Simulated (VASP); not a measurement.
# SnGeSe$_{2}$ (strained ordered alloy on rocksalt lattice): one PBE single-point calculation in two programs

```
CELL_PARAMETERS angstrom
4.11842 0.00000 0.00000
0.00000 4.11842 0.00000
0.00000 0.00000 5.56023
ATOMIC_POSITIONS crystal
Ge 0.00000 0.00000 0.00000
Se 0.00000 0.00000 0.50000
Sn 0.50000 0.50000 0.50000
Se 0.50000 0.50000 0.00000
```

Each program uses its own PAW datasets. VASP's cell holds 40 valence electrons and the unnamed code's 60. The unnamed code's stress includes a Pulay correction; VASP's doesn't.

Cutoffs: 520 eV in VASP, 420 eV in the unnamed code. k meshes: 6×6×4 and 6×6×4.

|  | VASP | unnamed code |
| --- | --- | --- |
| gap between bands v and c | -0.13 eV (bands overlap: a metal) | -0.13 eV (bands overlap: a metal) |
| least direct gap | 0.15 eV | 0.15 eV |
| pressure | 4.8 GPa | 4.8 GPa |

Band v is the last that the valence electrons fill when counted band by band, and c is the next. Levels in eV from the top of v, the unnamed code:

```csv
point,v−1,v,c,c+1
Γ,-2.37,-2.37,2.53,3.61
X,-1.64,-0.98,1.02,1.26
M,-3.93,-3.93,2.70,2.70
Z,-2.04,-1.48,1.97,2.62
R,-0.33,-0.28,-0.13,0.32
A,-1.04,-0.34,0.97,1.88
```

VASP:

```tsv
point	v−1	v	c	c+1
Γ	-2.37	-2.37	2.53	3.61
X	-1.64	-0.98	1.02	1.26
M	-3.93	-3.93	2.69	2.69
Z	-2.04	-1.48	1.97	2.62
R	-0.33	-0.28	-0.13	0.31
A	-1.04	-0.33	0.97	1.88
```

Cost: the PBE single point behind this (4 atoms in its input) needed 77 s of wall time on one MPI rank of Intel Xeon Platinum 8488C. Command: `mpirun -np 1 vasp_std`. The host was shared with other jobs, which can slow a run.
